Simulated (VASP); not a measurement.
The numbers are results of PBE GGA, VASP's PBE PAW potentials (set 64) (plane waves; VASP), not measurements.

The input files of a VASP run:

### POSCAR
```
Ga35CN36
1
    4.8683178927    -8.4321738171     0.0000000000
    4.8683178927     8.4321738171     0.0000000000
    0.0000000000     0.0000000000    10.5562839806
Ga N C
35 36 1
Direct
  0.2222220000   0.1111110000   0.2500000000
  0.1111110000   0.2222220000   0.0000000000
  0.2222220000   0.1111110000   0.7500000000
  0.1175180000   0.2245660000   0.5032000000
  0.2253840000   0.4496890000   0.2535480000
  0.1111110000   0.5555560000   0.0000000000
  0.2241110000   0.4523460000   0.7536580000
  0.1178080000   0.5571940000   0.5003930000
  0.2222220000   0.7777780000   0.2500000000
  0.1111110000   0.8888890000   0.0000000000
  0.2222220000   0.7777780000   0.7500000000
  0.1111110000   0.8888890000   0.5000000000
  0.5555560000   0.1111110000   0.2500000000
  0.4444440000   0.2222220000   0.0000000000
  0.5555560000   0.1111110000   0.7500000000
  0.4421790000   0.2200230000   0.4968720000
  0.5545870000   0.4384080000   0.2463480000
  0.4444440000   0.5555560000   0.0000000000
  0.5506660000   0.4390110000   0.7534650000
  0.5489310000   0.7764520000   0.2536410000
  0.4444440000   0.8888890000   0.0000000000
  0.5511310000   0.7777540000   0.7516880000
  0.4483590000   0.8872880000   0.4962310000
  0.8888890000   0.1111110000   0.2500000000
  0.7777780000   0.2222220000   0.0000000000
  0.8888890000   0.1111110000   0.7500000000
  0.7777780000   0.2222220000   0.5000000000
  0.8888890000   0.4444440000   0.2500000000
  0.7777780000   0.5555560000   0.0000000000
  0.8888890000   0.4444440000   0.7500000000
  0.7825300000   0.5571920000   0.5011580000
  0.8888890000   0.7777780000   0.2500000000
  0.7777780000   0.8888890000   0.0000000000
  0.8888890000   0.7777780000   0.7500000000
  0.7724160000   0.8847980000   0.5036150000
  0.2222220000   0.1111110000   0.4385000000
  0.1111110000   0.2222220000   0.1885000000
  0.2222220000   0.1111110000   0.9385000000
  0.1111110000   0.2222220000   0.6885000000
  0.2174900000   0.4446560000   0.4347650000
  0.1111110000   0.5555560000   0.1885000000
  0.2222220000   0.4444440000   0.9385000000
  0.1111110000   0.5555560000   0.6885000000
  0.2222220000   0.7777780000   0.4385000000
  0.1111110000   0.8888890000   0.1885000000
  0.2222220000   0.7777780000   0.9385000000
  0.1111110000   0.8888890000   0.6885000000
  0.5555560000   0.1111110000   0.4385000000
  0.4444440000   0.2222220000   0.1885000000
  0.5555560000   0.1111110000   0.9385000000
  0.4444440000   0.2222220000   0.6885000000
  0.5564100000   0.4405510000   0.4431410000
  0.4444440000   0.5555560000   0.1885000000
  0.5555560000   0.4444440000   0.9385000000
  0.4491910000   0.5598330000   0.6840960000
  0.5534980000   0.7775950000   0.4405040000
  0.4444440000   0.8888890000   0.1885000000
  0.5555560000   0.7777780000   0.9385000000
  0.4444440000   0.8888890000   0.6885000000
  0.8888890000   0.1111110000   0.4385000000
  0.7777780000   0.2222220000   0.1885000000
  0.8888890000   0.1111110000   0.9385000000
  0.7777780000   0.2222220000   0.6885000000
  0.8888890000   0.4444440000   0.4385000000
  0.7777780000   0.5555560000   0.1885000000
  0.8888890000   0.4444440000   0.9385000000
  0.7777780000   0.5555560000   0.6885000000
  0.8888890000   0.7777780000   0.4385000000
  0.7777780000   0.8888890000   0.1885000000
  0.8888890000   0.7777780000   0.9385000000
  0.7777780000   0.8888890000   0.6885000000
  0.4491410000   0.5550940000   0.4980370000
```

INCAR:
```
# general
SYSTEM   =  Ga35CN36
PREC     =  Normal
ENCUT    =  400
LREAL    =  Auto
LASPH    =  .TRUE.
ISYM     =  0
NELECT   =  292.0

# electronic loop
EDIFF    =  1E-5
NELM     =  100
NELMIN   =  4
ALGO     =  Fast
LMAXMIX  =  4

# smearing
ISMEAR   =  0
SIGMA    =  0.05

# functional
GGA      =  PE

# ions
IBRION   =  2
NSW      =  60
ISIF     =  2
EDIFFG   =  -0.03

# output
LWAVE    =  .TRUE.
LCHARG   =  .FALSE.
```

File KPOINTS:
```
Automatic mesh
0
gamma
 1 1 1
0 0 0
```

POTCAR, in this order: Ga N C (PBE.64 set). Program: vasp_gam.

Output of the run:

OUTCAR:
```
 ion  position               nearest neighbor table
   1  0.222  0.111  0.250-  37 1.98  49 1.98  45 1.98  36 1.99  16 3.20  17 3.21   2 3.24  14 3.24
                            12 3.24  10 3.24   4 3.24   9 3.25  24 3.25  32 3.25  13 3.25   5 3.28
   2  0.111  0.222  0.000-  38 1.98  42 1.98  62 1.98  37 1.99   1 3.24   3 3.24  24 3.24  26 3.24
                             7 3.24  14 3.25  25 3.25  10 3.25  33 3.25  18 3.25   6 3.25   5 3.29
   3  0.222  0.111  0.750-  39 1.98  51 1.98  47 1.98  38 1.99   4 3.19  19 3.20   2 3.24  14 3.24
                            10 3.24  12 3.24  11 3.25  26 3.25  34 3.25  15 3.25  16 3.25   7 3.31
   4  0.118  0.225  0.503-  39 1.96  36 1.96  40 1.99  60 2.05  16 3.18   3 3.19   8 3.24  12 3.24
                            26 3.24   1 3.24   5 3.25   7 3.27  24 3.30  27 3.30  35 3.33
   5  0.225  0.450  0.254-  40 1.91  53 1.97  41 1.98  37 2.04  20 3.17   8 3.17   9 3.21   4 3.25
                            28 3.25  18 3.25   6 3.26  17 3.26   1 3.28  24 3.29   2 3.29
   6  0.111  0.556  0.000-  46 1.98  66 1.98  42 1.98  41 1.99   7 3.18   9 3.24  11 3.24  28 3.24
                            30 3.24  10 3.25  18 3.25  29 3.25  21 3.25  25 3.25   2 3.25   5 3.26
   7  0.224  0.452  0.754-  43 1.95  42 1.95  55 2.04  39 2.06   6 3.18  22 3.18  11 3.18  18 3.20
                             8 3.21  30 3.23   2 3.24  19 3.25   4 3.27  26 3.29   3 3.31
   8  0.118  0.557  0.500-  40 1.92  44 1.97  43 1.99  64 2.04   5 3.17   7 3.21  23 3.22  11 3.23
                             9 3.23   4 3.24  12 3.26  31 3.26  30 3.27  28 3.27  27 3.29
   9  0.222  0.778  0.250-  45 1.98  41 1.98  57 1.98  44 1.99  20 3.19   5 3.21  23 3.22   8 3.23
                            10 3.24  12 3.24  21 3.24   6 3.24   1 3.25  32 3.25  28 3.25  13 3.25
  10  0.111  0.889  0.000-  46 1.98  38 1.98  70 1.98  45 1.99   9 3.24  11 3.24   1 3.24   3 3.24
                            32 3.24  34 3.24   6 3.25  21 3.25  33 3.25   2 3.25  29 3.25  14 3.25
  11  0.222  0.778  0.750-  47 1.98  43 1.98  59 1.98  46 1.99   7 3.18  22 3.20   8 3.23  12 3.24
                            10 3.24  21 3.24   6 3.24   3 3.25  34 3.25  30 3.25  15 3.25  23 3.29
  12  0.111  0.889  0.500-  44 1.98  36 1.98  68 1.98  47 1.99  31 3.21  16 3.22   9 3.24  11 3.24
                             1 3.24   3 3.24  32 3.24  34 3.24   4 3.24   8 3.26  35 3.28  23 3.29
  13  0.556  0.111  0.250-  61 1.98  57 1.98  49 1.98  48 1.99  17 3.19  16 3.21  23 3.21  20 3.23
                            25 3.24  27 3.24  21 3.24  14 3.24  24 3.25  28 3.25   9 3.25   1 3.25
  14  0.444  0.222  0.000-  38 1.98  54 1.98  50 1.98  49 1.99  17 3.18  19 3.18   1 3.24   3 3.24
                            13 3.24  15 3.24   2 3.25  21 3.25  10 3.25  18 3.25  25 3.25  29 3.25
  15  0.556  0.111  0.750-  63 1.98  59 1.98  51 1.98  50 1.99  19 3.22  22 3.22  25 3.24  27 3.24
                            21 3.24  14 3.24  26 3.25  30 3.25  11 3.25   3 3.25  16 3.26  23 3.28
  16  0.442  0.220  0.497-  52 1.94  36 1.95  48 1.97  51 2.02   4 3.18   1 3.20  13 3.21  17 3.22
                            12 3.22   3 3.25  27 3.26  15 3.26  23 3.27  19 3.28  31 3.30
  17  0.555  0.438  0.246-  49 1.92  65 1.98  53 2.01  52 2.08  14 3.18  13 3.19  29 3.21   1 3.21
                            16 3.22  28 3.23  18 3.23   5 3.26  32 3.28  31 3.31  20 3.32
  18  0.444  0.556  0.000-  42 1.98  58 1.98  54 1.98  53 1.99   7 3.20  19 3.21  22 3.22  17 3.23
                            21 3.25   6 3.25   2 3.25  33 3.25  29 3.25  14 3.25   5 3.25  20 3.26
  19  0.551  0.439  0.753-  51 1.95  54 1.95  55 2.01  67 2.03  14 3.18   3 3.20  18 3.21  15 3.22
                            29 3.23   7 3.25  30 3.27  16 3.28  34 3.30  22 3.30  31 3.30
  20  0.549  0.776  0.254-  57 1.95  56 1.97  53 1.99  69 2.05  23 3.12   5 3.17   9 3.19  13 3.23
...
```

File OSZICAR:
```
...
RMM:   3    -0.419777611857E+03   -0.27220E-03   -0.34646E-03   408   0.116E-01    0.624E-02
RMM:   4    -0.419777570627E+03    0.41230E-04   -0.45736E-04   371   0.470E-02    0.273E-02
RMM:   5    -0.419777569551E+03    0.10759E-05   -0.11942E-04   371   0.235E-02    0.118E-02
RMM:   6    -0.419777570049E+03   -0.49825E-06   -0.35511E-05   254   0.114E-02
  37 F= -.41977757E+03 E0= -.41977757E+03  d E =-.712179E-02
       N       E                     dE             d eps       ncg     rms          rms(c)
DAV:   1    -0.419778771870E+03   -0.12023E-02   -0.16554E+00   368   0.320E+00    0.242E-01
RMM:   2    -0.419780947988E+03   -0.21761E-02   -0.28451E-02   368   0.358E-01    0.104E-01
RMM:   3    -0.419781352155E+03   -0.40417E-03   -0.54922E-03   409   0.141E-01    0.811E-02
RMM:   4    -0.419781272703E+03    0.79453E-04   -0.76181E-04   371   0.590E-02    0.356E-02
RMM:   5    -0.419781269190E+03    0.35123E-05   -0.19675E-04   394   0.289E-02    0.175E-02
RMM:   6    -0.419781268162E+03    0.10280E-05   -0.72905E-05   308   0.153E-02
  38 F= -.41978127E+03 E0= -.41978127E+03  d E =-.369811E-02
       N       E                     dE             d eps       ncg     rms          rms(c)
DAV:   1    -0.419781195694E+03    0.73497E-04   -0.17571E-01   384   0.104E+00    0.781E-02
RMM:   2    -0.419781433294E+03   -0.23760E-03   -0.30110E-03   368   0.117E-01    0.342E-02
RMM:   3    -0.419781478096E+03   -0.44802E-04   -0.59109E-04   409   0.462E-02    0.267E-02
RMM:   4    -0.419781470572E+03    0.75237E-05   -0.81390E-05   343   0.193E-02
  39 F= -.41978147E+03 E0= -.41978147E+03  d E =-.390052E-02
       N       E                     dE             d eps       ncg     rms          rms(c)
DAV:   1    -0.419782243387E+03   -0.76529E-03   -0.98778E-01   368   0.245E+00    0.202E-01
RMM:   2    -0.419783509622E+03   -0.12662E-02   -0.17278E-02   368   0.279E-01    0.860E-02
RMM:   3    -0.419783744729E+03   -0.23511E-03   -0.32910E-03   412   0.109E-01    0.662E-02
RMM:   4    -0.419783692446E+03    0.52283E-04   -0.42853E-04   371   0.445E-02    0.316E-02
RMM:   5    -0.419783687634E+03    0.48118E-05   -0.12006E-04   364   0.231E-02    0.134E-02
RMM:   6    -0.419783687346E+03    0.28844E-06   -0.40491E-05   262   0.117E-02
  40 F= -.41978369E+03 E0= -.41978369E+03  d E =-.221677E-02
       N       E                     dE             d eps       ncg     rms          rms(c)
DAV:   1    -0.419783700624E+03   -0.12990E-04   -0.15901E-02   416   0.311E-01    0.248E-02
RMM:   2    -0.419783723502E+03   -0.22877E-04   -0.27998E-04   368   0.358E-02    0.113E-02
RMM:   3    -0.419783727445E+03   -0.39434E-05   -0.52019E-05   274   0.141E-02    0.852E-03
RMM:   4    -0.419783727016E+03    0.42889E-06   -0.78264E-06   224   0.601E-03
  41 F= -.41978373E+03 E0= -.41978373E+03  d E =-.225644E-02
       N       E                     dE             d eps       ncg     rms          rms(c)
DAV:   1    -0.419784268662E+03   -0.54122E-03   -0.66674E-01   368   0.205E+00    0.151E-01
RMM:   2    -0.419785151146E+03   -0.88248E-03   -0.11068E-02   368   0.226E-01    0.630E-02
RMM:   3    -0.419785287137E+03   -0.13599E-03   -0.19991E-03   408   0.886E-02    0.484E-02
RMM:   4    -0.419785253841E+03    0.33296E-04   -0.26609E-04   373   0.362E-02    0.200E-02
RMM:   5    -0.419785253127E+03    0.71324E-06   -0.71944E-05   334   0.181E-02
  42 F= -.41978525E+03 E0= -.41978525E+03  d E =-.152611E-02
       N       E                     dE             d eps       ncg     rms          rms(c)
DAV:   1    -0.419785259708E+03   -0.58670E-05   -0.20076E-02   416   0.356E-01    0.271E-02
RMM:   2    -0.419785291264E+03   -0.31557E-04   -0.37272E-04   368   0.419E-02    0.124E-02
RMM:   3    -0.419785296021E+03   -0.47567E-05   -0.66184E-05   295   0.166E-02    0.985E-03
RMM:   4    -0.419785295310E+03    0.71155E-06   -0.11151E-05   224   0.733E-03
  43 F= -.41978530E+03 E0= -.41978530E+03  d E =-.156829E-02
       N       E                     dE             d eps       ncg     rms          rms(c)
DAV:   1    -0.419785596717E+03   -0.30070E-03   -0.31005E-01   384   0.142E+00    0.106E-01
RMM:   2    -0.419786029664E+03   -0.43295E-03   -0.54396E-03   368   0.162E-01    0.474E-02
RMM:   3    -0.419786094030E+03   -0.64366E-04   -0.98798E-04   411   0.628E-02    0.367E-02
RMM:   4    -0.419786075158E+03    0.18872E-04   -0.14478E-04   371   0.263E-02    0.148E-02
RMM:   5    -0.419786073879E+03    0.12799E-05   -0.33282E-05   250   0.127E-02
  44 F= -.41978607E+03 E0= -.41978607E+03  d E =-.778569E-03
       N       E                     dE             d eps       ncg     rms          rms(c)
DAV:   1    -0.419786073151E+03    0.20076E-05   -0.19751E-03   440   0.113E-01    0.971E-03
RMM:   2    -0.419786077312E+03   -0.41611E-05   -0.46067E-05   275   0.153E-02    0.522E-03
RMM:   3    -0.419786077713E+03   -0.40129E-06   -0.67011E-06   210   0.590E-03    0.422E-03
RMM:   4    -0.419786077691E+03    0.22308E-07   -0.14567E-06   169   0.258E-03
  45 F= -.41978608E+03 E0= -.41978608E+03  d E =-.782381E-03
       N       E                     dE             d eps       ncg     rms          rms(c)
DAV:   1    -0.419786181480E+03   -0.10377E-03   -0.21070E-01   384   0.116E+00    0.834E-02
RMM:   2    -0.419786462310E+03   -0.28083E-03   -0.34665E-03   368   0.129E-01    0.364E-02
RMM:   3    -0.419786505577E+03   -0.43267E-04   -0.63471E-04   408   0.501E-02    0.268E-02
RMM:   4    -0.419786495193E+03    0.10384E-04   -0.85627E-05   366   0.205E-02    0.104E-02
RMM:   5    -0.419786495108E+03    0.84452E-07   -0.19897E-05   229   0.989E-03
  46 F= -.41978650E+03 E0= -.41978650E+03  d E =-.417418E-03
       N       E                     dE             d eps       ncg     rms          rms(c)
DAV:   1    -0.419786496524E+03   -0.13312E-05   -0.11726E-03   440   0.870E-02    0.609E-03
RMM:   2    -0.419786497667E+03   -0.11430E-05   -0.16798E-05   224   0.892E-03    0.259E-03
RMM:   3    -0.419786497700E+03   -0.32691E-07   -0.19514E-06   180   0.334E-03    0.148E-03
RMM:   4    -0.419786497628E+03    0.71621E-07   -0.33702E-07    96   0.160E-03
  47 F= -.41978650E+03 E0= -.41978650E+03  d E =-.419937E-03
       N       E                     dE             d eps       ncg     rms          rms(c)
DAV:   1    -0.419786570238E+03   -0.72538E-04   -0.84026E-02   384   0.739E-01    0.532E-02
RMM:   2    -0.419786679913E+03   -0.10967E-03   -0.13925E-03   368   0.823E-02    0.238E-02
RMM:   3    -0.419786695944E+03   -0.16031E-04   -0.25561E-04   404   0.318E-02    0.170E-02
RMM:   4    -0.419786691636E+03    0.43072E-05   -0.33651E-05   258   0.129E-02
  48 F= -.41978669E+03 E0= -.41978669E+03  d E =-.194008E-03
       N       E                     dE             d eps       ncg     rms          rms(c)
DAV:   1    -0.419786695936E+03    0.76616E-08   -0.14476E-03   432   0.972E-02    0.698E-03
RMM:   2    -0.419786697698E+03   -0.17617E-05   -0.23974E-05   241   0.108E-02    0.296E-03
RMM:   3    -0.419786697752E+03   -0.54068E-07   -0.27240E-06   199   0.380E-03    0.179E-03
RMM:   4    -0.419786697664E+03    0.87704E-07   -0.25593E-07    84   0.162E-03
  49 F= -.41978670E+03 E0= -.41978670E+03  d E =-.200036E-03
       N       E                     dE             d eps       ncg     rms          rms(c)
DAV:   1    -0.419786701810E+03   -0.40583E-05   -0.61451E-02   368   0.634E-01    0.492E-02
RMM:   2    -0.419786792410E+03   -0.90600E-04   -0.11049E-03   368   0.732E-02    0.216E-02
RMM:   3    -0.419786805205E+03   -0.12795E-04   -0.19479E-04   382   0.277E-02    0.153E-02
RMM:   4    -0.419786802057E+03    0.31478E-05   -0.26603E-05   239   0.114E-02
  50 F= -.41978680E+03 E0= -.41978680E+03  d E =-.104393E-03
```

### OUTCAR
```
------------------------ aborting loop because EDIFF is reached ----------------------------------------
  FORCE on cell =-STRESS in cart. coord.  units (eV):
  Direction    XX          YY          ZZ          XY          YZ          ZX
  --------------------------------------------------------------------------------------
  Total       29.0608475     28.8543357     15.8000193     -0.8835835      3.1480663      6.6108676
  in kB       53.7228839     53.3411191     29.2084600     -1.6334230      5.8196237     12.2210776
  external PRESSURE =      45.4241543 kB  Pullay stress =       0.0000000 kB
  volume of cell :      866.68
      direct lattice vectors                 reciprocal lattice vectors
     4.868317893 -8.432173817  0.000000000     0.102704879 -0.059296690  0.000000000
     4.868317893  8.432173817  0.000000000     0.102704879  0.059296690  0.000000000
     0.000000000  0.000000000 10.556283981     0.000000000  0.000000000  0.094730305
  FREE ENERGIE OF THE ION-ELECTRON SYSTEM (eV)
  ---------------------------------------------------
  free  energy   TOTEN  =      -419.7868020572 eV

  energy  without entropy=     -419.7868020572  energy(sigma->0) =     -419.78680206

 reached required accuracy - stopping structural energy minimisation
```
(Selected blocks of OUTCAR.)

**CONTCAR**
```
Ga35CN36
   1.00000000000000
     4.8683178927000004   -8.4321738171000007    0.0000000000000000
     4.8683178927000004    8.4321738171000007    0.0000000000000000
     0.0000000000000000    0.0000000000000000   10.5562839805999999
  Ga              N               C
    35    36     1
Direct
     0.2219664393734620    0.1100485734528418    0.2487436178224541
     0.1134676501043781    0.2237918543467649    0.9968029286471143
     0.2246894372891574    0.1136020353448319    0.7482087985546702
     0.1085809454997376    0.2193168521656546    0.4962620780267737
     0.2145379734382267    0.4375415164890909    0.2495272672968444
     0.1125965975337107    0.5563123409826594    0.9967334915736201
     0.2289415607597927    0.4500855118927664    0.7397943060522322
     0.1089666287219048    0.5514764824708319    0.4975343635643995
     0.2214625325621898    0.7746103364820457    0.2504360647365383
     0.1123998010454222    0.8898360211431467    0.0020367752684598
     0.2240599562917863    0.7806929715366149    0.7516861807248056
     0.1111215334376168    0.8875111550883769    0.4993051197609922
     0.5546756561263839    0.1083048017849576    0.2513457724917474
     0.4454341176411857    0.2246875174933809    0.9981132557340801
     0.5593512876464111    0.1190379158549794    0.7511456895235684
     0.4460265376187939    0.2227462647814047    0.4966474699276217
     0.5547610202582298    0.4400003509331573    0.2540219850959111
     0.4445276256123661    0.5556178436787047    0.0006645662238794
     0.5572113831299429    0.4502903022333689    0.7409633971984840
     0.5464024650916904    0.7611195172011077    0.2608337364401997
     0.4462623758483703    0.8902236880618257    0.0040984910031294
     0.5655376028892093    0.7929763654626159    0.7536253419041870
     0.4427717465057610    0.8854734822556426    0.5066794237869959
     0.8875591766595108    0.1083943035016144    0.2518264901126950
     0.7796969511463615    0.2245697283557525    0.0017922460323766
     0.8953686891486611    0.1194782716838344    0.7511317368661691
     0.7790808736813951    0.2224563729417683    0.4973743857450488
     0.8892065020168344    0.4443510460878143    0.2508197366447890
     0.7772386783441008    0.5558853363099522    0.9985638085563714
     0.8912880886623191    0.4477964213495614    0.7485030449016422
     0.7747332571869292    0.5525956382897431    0.4980451891124399
     0.8865006213134534    0.7746298052434132    0.2509800050588174
     0.7781832171653068    0.8900478881361762    0.0048317589451663
     0.8928098017131457    0.7809730392775935    0.7528325033847078
     0.7762581086250742    0.8847820706097281    0.5074746002753747
     0.2217688361890307    0.1083567905792413    0.4369261547876440
     0.1075515243876715    0.2154292760285394    0.1829294814414008
     0.2232416464812413    0.1109531180847318    0.9361700167922137
     0.1162100235009388    0.2262252532646218    0.6856786008189912
     0.1742303947132999    0.4180210694549992    0.4242110323909574
     0.1096884118133901    0.5553152016945095    0.1830661010180126
     0.2260135344299057    0.4470568844893387    0.9300961619301202
     0.1144375872113427    0.5597420044705593    0.6873309656695906
     0.2238330041767607    0.7766784630812464    0.4392199573963132
     0.1100591037785693    0.8865699897162133    0.1896762371204741
     0.2244801475699050    0.7801803710537266    0.9393659935199463
     0.1133324369308955    0.8907546069650392    0.6880339531561925
     0.5547671976822428    0.1021839141119512    0.4392630517397516
     0.4433602659633619    0.2182540624475580    0.1853465521784450
     0.5574789803941269    0.1130198851493330    0.9395574616470277
     0.4458942987009051    0.2266472017857298    0.6861190243266405
     0.5664211489422719    0.4319654146184723    0.4334405938167402
     0.4391058182123980    0.5467771034847100    0.1879686086164372
     0.5550843592312308    0.4473812769207264    0.9307114906011488
     0.4611903078018281    0.5857986306327205    0.6626726475488642
     0.5393665589658864    0.7426438363527328    0.4703758367990547
     0.4454942158771970    0.8839175669742980    0.1935979513505107
     0.5570466088403084    0.7798302516761272    0.9408072418426842
     0.4467848278714774    0.8965551751190155    0.6934167456769048
     0.8798317370697474    0.1001282229890102    0.4392255647733672
     0.7774850718601498    0.2210590196305975    0.1893223721542840
     0.8895557304371553    0.1125060719344680    0.9393186383521447
     0.7806881211508112    0.2260976374045653    0.6870385758696951
     0.8871762426899102    0.4453348071749699    0.4384579272061492
     0.7768011380104956    0.5540685913325760    0.1854474226598474
     0.8894459278956375    0.4455365619185412    0.9364026333571265
     0.7805311540839556    0.5603638819377512    0.6880072137068040
     0.8879581316482703    0.7771696333298600    0.4395837830742471
     0.7706134876219024    0.8831020105093367    0.1943708224847261
     0.8902873021324883    0.7798049420601957    0.9407382312274662
     0.7872063248829891    0.8971928690556176    0.6945035953676613
     0.4576955507614604    0.5941207796426574    0.5285757305860282
```

At this cut-off the stress carries a Pulay error, which pulls relaxed volumes low. The cell is charged, with a uniform compensating background. The supercell is sampled at Γ alone, which is coarse: total energies, pressure and levels can be off, energies of defects by several tenths of an eV.

The cell is a supercell with a defect, built from GaN (wurtzite): C_Ga, charge -3. The run is not spin-polarised, so no state with unpaired spins was tried.
